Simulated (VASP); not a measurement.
Computed with PBE GGA, VASP's PBE PAW potentials (set 64) (plane waves; VASP).

VASP ran on this input.

**POSCAR**
```
Na
1
   -1.8738472254     1.8738472254     1.8738472254
    1.8738472254    -1.8738472254     1.8738472254
    1.8738472254     1.8738472254    -1.8738472254
Na
1
Direct
  0.0000000000   0.0000000000   0.0000000000
```

**KPOINTS**
```
Regular mesh
0
Gamma
 14 14 14
0 0 0
```

INCAR:
```
! general
SYSTEM   =  Na
PREC     =  Accurate
ENCUT    =  500
LREAL    =  F   ! projection in real space or not
LASPH    =  T

! electronic loop
EDIFF    =  1E-6
NELM     =  100   ! most electronic steps
ALGO     =  Normal   ! blocked Davidson

! smearing
ISMEAR   =  1
SIGMA    =  0.1

! functional
GGA      =  PE   ! PBE

! ions
IBRION   =  2   ! conjugate gradients
NSW      =  40
ISIF     =  3   ! ions, shape and volume
EDIFFG   =  -0.02   ! ionic stop
PSTRESS  =  50   ! kbar

! output
LWAVE    =  F
LCHARG   =  F
```

POTCAR, in this order: Na_pv (PBE.64 set). Program: vasp_std.

The resulting files:

File OUTCAR:
```
 ion  position               nearest neighbor table
   1  0.000  0.000  0.000-
  LATTYP: Found a body centered cubic cell.
 ALAT       =     3.7476944508
 Subroutine PRICEL returns:
 Original cell was already a primitive cell.
 Subroutine GETGRP returns: Found 48 space group operations
The static configuration has the point symmetry O_h .
The dynamic configuration has the point symmetry O_h .
 Subroutine INISYM returns: Found 48 space group operations
 Subroutine IBZKPT returns following result:
 Found    104 irreducible k-points:

 Following reciprocal coordinates:
            Coordinates               Weight
  0.000000  0.000000  0.000000      1.000000
  0.071429  0.000000  0.000000     12.000000
  0.142857  0.000000  0.000000     12.000000
  0.214286  0.000000  0.000000     12.000000
  0.285714  0.000000  0.000000     12.000000
  0.357143  0.000000  0.000000     12.000000
  0.428571  0.000000  0.000000     12.000000
  0.500000  0.000000  0.000000      6.000000
  0.071429  0.071429  0.000000     24.000000
  0.142857  0.071429  0.000000     48.000000
...
```

OSZICAR:
```
       N       E                     dE             d eps       ncg     rms          rms(c)
DAV:   1     0.183459840899E+02    0.18346E+02   -0.40552E+03  1470   0.902E+02
DAV:   2    -0.884878234829E+00   -0.19231E+02   -0.19205E+02  1540   0.134E+02
DAV:   3    -0.118447949857E+01   -0.29960E+00   -0.29960E+00  1813   0.235E+01
DAV:   4    -0.118673492996E+01   -0.22554E-02   -0.22554E-02  1834   0.190E+00
DAV:   5    -0.118675549756E+01   -0.20568E-04   -0.20568E-04  1820   0.147E-01    0.268E-01
DAV:   6    -0.118525481454E+01    0.15007E-02   -0.72578E-04  1806   0.433E-01    0.172E-01
DAV:   7    -0.118417035624E+01    0.10845E-02   -0.13225E-03  1862   0.515E-01    0.191E-02
DAV:   8    -0.118416859225E+01    0.17640E-05   -0.45381E-05  1694   0.156E-01    0.248E-03
DAV:   9    -0.118416847019E+01    0.12206E-06   -0.26495E-07   854   0.756E-03
   1 F= -.36283040E+00 E0= -.36258603E+00  d E =-.362830E+00
       N       E                     dE             d eps       ncg     rms          rms(c)
DAV:   1    -0.118200105197E+01    0.21675E-02   -0.12257E-02  1456   0.256E+00    0.134E-01
DAV:   2    -0.118172256854E+01    0.27848E-03   -0.34352E-04  1470   0.416E-01    0.676E-02
DAV:   3    -0.118162989586E+01    0.92673E-04   -0.16628E-04  1456   0.277E-01    0.675E-03
DAV:   4    -0.118162344082E+01    0.64550E-05   -0.64030E-06  1505   0.612E-02    0.652E-04
DAV:   5    -0.118162342235E+01    0.18474E-07   -0.19262E-08   742   0.260E-03
   2 F= -.36283752E+00 E0= -.36259299E+00  d E =-.711551E-05
```

OUTCAR:
```
------------------------ aborting loop because EDIFF is reached ----------------------------------------
  FORCE on cell =-STRESS in cart. coord.  units (eV):
  Direction    XX          YY          ZZ          XY          YZ          ZX
  --------------------------------------------------------------------------------------
  Total        0.8267472      0.8267472      0.8267472     -0.0000000     -0.0000000      0.0000000
  in kB       50.4861642     50.4861642     50.4861642     -0.0000000     -0.0000000      0.0000000
  external PRESSURE =       0.4861642 kB  Pullay stress =      50.0000000 kB
  volume of cell :       26.24
      direct lattice vectors                 reciprocal lattice vectors
    -1.871904328  1.871904328  1.871904328     0.000000000  0.267107668  0.267107668
     1.871904328 -1.871904328  1.871904328     0.267107668  0.000000000  0.267107668
     1.871904328  1.871904328 -1.871904328     0.267107668  0.267107668  0.000000000
 POSITION                                       TOTAL-FORCE (eV/Angst)
 -----------------------------------------------------------------------------------
      3.74381      0.00000      0.00000         0.000000      0.000000      0.000000
 -----------------------------------------------------------------------------------
    total drift:                                0.000000      0.000000      0.000000
  FREE ENERGIE OF THE ION-ELECTRON SYSTEM (eV)
  ---------------------------------------------------
  free  energy   TOTEN  =        -1.1816234223 eV

  energy  without entropy=       -1.1808898427  energy(sigma->0) =       -1.18137890
  enthalpy is  TOTEN    =        -0.3628375159 eV   P V=        0.8187859065

 reached required accuracy - stopping structural energy minimisation
```
(Selected blocks of OUTCAR.)

File CONTCAR:
```
Na
   1.00000000000000
    -1.8719043282326897    1.8719043282326897    1.8719043282326897
     1.8719043282326897   -1.8719043282326897    1.8719043282326897
     1.8719043282326897    1.8719043282326897   -1.8719043282326897
  Na
     1
Direct
     0.0000000000000000    1.0000000000000000    1.0000000000000000
```

**OUTCAR**
```
 val. band max:        1.4889362192   @ k =  -0.3571   0.4286   0.1429

 cond. band min:       1.5869779616   @ k =   0.3571   0.0714   0.0714


 Fermi energy:         1.5098697660

 k-point     1 :       0.0000    0.0000    0.0000
  band No.  band energies     occupation
      1     -23.1899      2.00000
      2     -23.1899      2.00000
      3     -23.1899      2.00000
      4      -2.5465      2.00000
      5      15.6977      0.00000
      6      15.6977      0.00000
      7      15.6977      0.00000

 k-point     2 :       0.0714    0.0000    0.0000
  band No.  band energies     occupation
      1     -23.1957      2.00000
      2     -23.1917      2.00000
      3     -23.1899      2.00000
      4      -2.4312      2.00000
      5      14.3220      0.00000
      6      14.9706      0.00000
      7      15.4615      0.00000

 k-point     3 :       0.1429    0.0000    0.0000
  band No.  band energies     occupation
      1     -23.2120      2.00000
      2     -23.1967      2.00000
      3     -23.1900      2.00000
      4      -2.0876      2.00000
      5      12.0714      0.00000
      6      13.9016      0.00000
      7      14.9569      0.00000

 k-point     4 :       0.2143    0.0000    0.0000
  band No.  band energies     occupation
      1     -23.2354      2.00000
      2     -23.2040      2.00000
      3     -23.1901      2.00000
      4      -1.5222      2.00000
      5       9.9038      0.00000
      6      12.9659      0.00000
      7      14.4091      0.00000

 k-point     5 :       0.2857    0.0000    0.0000
  band No.  band energies     occupation
      1     -23.2610      2.00000
      2     -23.2120      2.00000
      3     -23.1902      2.00000
      4      -0.7452      2.00000
      5       7.8870      0.00000
      6      12.2239      0.00000
      7      13.7940      0.00000

 k-point     6 :       0.3571    0.0000    0.0000
  band No.  band energies     occupation
      1     -23.2839      2.00000
...
```

The crystal is elemental Na in the bcc structure, a metal: the valence and conduction band edges in OUTCAR are only levels on the k-mesh either side of the Fermi energy, not a real gap. This run relaxes it under an external pressure of 5 GPa. Symmetry was kept, so distortions that lower it aren't found.
